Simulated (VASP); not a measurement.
**Al12H2C: relaxation of the atoms with PBEsol**

The system is Al12H2C, a slab with vacuum.

```xyz
15
Lattice="5.7276 0.0000 0.0000 2.8638 4.9602 0.0000 0.0000 0.0000 15.6765" Properties=species:S:1:pos:R:3 pbc="T T T"
Al    1.4319    0.8267    1.0000
Al    4.2957    0.8267    1.0000
Al    2.8638    3.3068    1.0000
Al    5.7276    3.3068    1.0000
Al    0.0000    1.6534    3.3383
Al    2.8638    1.6534    3.3383
Al    1.4319    4.1335    3.3383
Al    4.2957    4.1335    3.3383
Al    0.0000    0.0000    5.6765
Al    2.8638    0.0000    5.6765
Al    1.4319    2.4801    5.6765
Al    4.2957    2.4801    5.6765
C     6.4435    3.7202    7.1065
H     8.5913    1.6534    5.3665
H     6.3024    2.8313    7.9065
```

The cell was built by a generator and needn't be a form met in nature.

```yaml
Program: VASP 6.6.1
Task: relaxation of the atoms
Functional: PBEsol
Potentials_or_basis: VASP PAW PBE potentials, release 64 (Al, C, H)
Cutoff: 520 eV
k_mesh: 3 × 3 × 1
Occupations: gaussian, width 0.1 eV
Spin: no spin polarisation
Dipole_correction: no
Atoms_held_fixed_from_0: "[0, 1, 2, 3]"
Further_INCAR_settings: LREAL = Auto; ALGO = Normal; EDIFF = 1e-06; IBRION = 2; EDIFFG = -0.03; NSW = 80
```

The energy gained by relaxing is 157.2 meV/atom, the ionic steps are 65 and the band gap on the k mesh is none (metal or under the smearing width).

Step by step:
```tsv
step	energy change (eV)	largest force (eV/Å)	pressure (GPa)
1	0.0000	2.2014	-1.43
3	-0.4452	2.1002	-0.80
5	-0.5624	1.4085	-0.73
7	-0.8595	1.8520	-0.72
9	-1.0202	1.6956	-0.62
11	-1.1323	1.3226	-0.58
13	-1.3175	0.8575	-0.27
15	-1.3568	0.9337	-0.34
17	-1.3928	0.5688	-0.47
19	-1.4850	0.3848	-0.36
21	-1.5112	0.4810	-0.26
23	-1.5383	1.1632	-0.21
25	-1.5839	1.1148	-0.22
27	-1.6796	1.1359	-0.25
29	-1.7593	1.5111	-0.44
31	-1.9299	1.5906	-0.61
33	-2.0899	1.5878	-0.74
35	-2.2076	0.6327	-0.63
37	-2.2629	0.8480	-0.53
39	-2.2863	0.4566	-0.44
41	-2.3029	0.4363	-0.46
43	-2.3147	0.5330	-0.45
45	-2.3254	0.4396	-0.51
47	-2.3298	0.2501	-0.52
49	-2.3373	0.3669	-0.57
51	-2.3425	0.2828	-0.67
53	-2.3461	0.2238	-0.75
55	-2.3478	0.2227	-0.74
57	-2.3513	0.3063	-0.77
59	-2.3536	0.2045	-0.77
61	-2.3561	0.1922	-0.78
63	-2.3566	0.1901	-0.78
65	-2.3576	0.1872	-0.77
```

Final structure:
```xyz
15
Lattice="5.7276 0.0000 0.0000 2.8638 4.9602 0.0000 0.0000 0.0000 15.6765" Properties=species:S:1:pos:R:3 pbc="T T T"
Al    1.4319    0.8267    1.0000
Al    4.2957    0.8267    1.0000
Al    2.8638    3.3068    1.0000
Al    5.7276    3.3068    1.0000
Al    5.7666    1.6633    3.2749
Al    2.9040    1.6596    3.3943
Al    7.1889    4.1308    3.2739
Al    4.3420    4.1329    3.2686
Al    2.9246    4.9548    5.4578
Al    2.9282    0.0732    5.6805
Al    1.5620    2.4361    5.6918
Al    4.2856    2.4326    5.6858
C     5.7847    3.3022    6.6053
H     2.9320    1.6457    6.7662
H     5.7756    3.3064    7.7102
```

Levels at points of the mesh, in eV from the Fermi level:
| k point | band 19 | band 20 | band 21 | band 22 | band 23 | band 24 |
| --- | --- | --- | --- | --- | --- | --- |
| (0.00, 0.00, 0.00) | -1.83 | -1.56 | -1.13 | -0.42 | -0.41 | 0.44 |

It took 48 min on 1 thread of Intel(R) Xeon(R) Platinum 8488C (Sapphire Rapids), on a shared host, peak memory 0.66 GiB.

Caveat: the k mesh is coarse (spacing up to 0.42 Å⁻¹), so the values aren't converged; the PAW data sets were made with another functional, which shifts forces and pressure a little.
